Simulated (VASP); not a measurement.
Level of theory: PBEsol GGA, VASP's PBE PAW potentials (set 64) (plane waves; VASP).

The input files of a VASP run:

**POSCAR**
```
BBi
1
    0.0000000000     2.6401870761     2.6401870761
    2.6401870761     0.0000000000     2.6401870761
    2.6401870761     2.6401870761     0.0000000000
B Bi
1 1
Direct
  0.0000000000   0.0000000000   0.0000000000
  0.2500000000   0.2500000000   0.2500000000
```

KPOINTS:
```
K-points
0
Gamma
 9 9 9
```

INCAR:
```
SYSTEM = BBi
PREC = Accurate
ENCUT = 620
EDIFF = 1E-6
NELM = 100
ALGO = Normal
LREAL = .FALSE.
LASPH = .TRUE.
ISMEAR = 0
SIGMA = 0.05
GGA = PS
LMAXMIX = 4
LWAVE = .FALSE.
LCHARG = .FALSE.
IBRION = 2
ISIF = 3
NSW = 40
EDIFFG = -0.02
PSTRESS = 100
```

POTCAR, in this order: B Bi_d (PBE.64 set). Program: vasp_std.

Task: Estimate the energy per atom (σ→0), without the PV term.

Result: 
```yaml
energy per atom (σ→0): -4829 meV/atom
```

File OSZICAR:
```
...
DAV:   7    -0.966460888380E+01    0.41030E-01   -0.29609E-01  1088   0.319E+00    0.777E-01
DAV:   8    -0.965808420742E+01    0.65247E-02   -0.30583E-02  1242   0.206E+00    0.138E-01
DAV:   9    -0.965728545861E+01    0.79875E-03   -0.43830E-03  1248   0.819E-01    0.505E-02
DAV:  10    -0.965732266865E+01   -0.37210E-04   -0.35983E-04  1107   0.197E-01    0.230E-02
DAV:  11    -0.965732634557E+01   -0.36769E-05   -0.64010E-05  1235   0.108E-01    0.672E-03
DAV:  12    -0.965732515750E+01    0.11881E-05   -0.39924E-06  1065   0.194E-02    0.185E-03
DAV:  13    -0.965732522182E+01   -0.64314E-07   -0.29390E-07   595   0.457E-03
   1 F= -.73599945E+01 E0= -.73599945E+01  d E =-.735999E+01
```

The structure was generated: BBi was put into the zinc blende type (F-43m), which need not be its known phase. It was relaxed first under an external pressure of 10 GPa. With PSTRESS set, F and E0 in the last line of OSZICAR are enthalpies, which include the PV term; the energy per atom given above leaves it out.
